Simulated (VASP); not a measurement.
A 63-atom supercell of CdTe (zinc blende) holds Te vacancy in charge state +1. It is relaxed twice, with the total moment held at 1 and at 3 μB. Computed with PBE GGA, VASP's PBE PAW potentials (set 64) (plane waves; VASP). Settings: PREC = Normal, LREAL = Auto, ISYM = 0, NELECT = 569.0, EDIFF = 1E-5, 400 eV cut-off, 1×1×1 Γ-centred mesh, Gaussian smearing of 0.050 eV, potentials Cd Te.

The cell is charged, with a uniform compensating background. The supercell is sampled at Γ alone, which is coarse: total energies, pressure and levels can be off, energies of defects by several tenths of an eV.

Problem. Which spin state lies lower, and by how much?

Solution. The state with 1 μB lies lower, by 1.60 eV.

The cell is a supercell with a defect, built from CdTe (zinc blende).
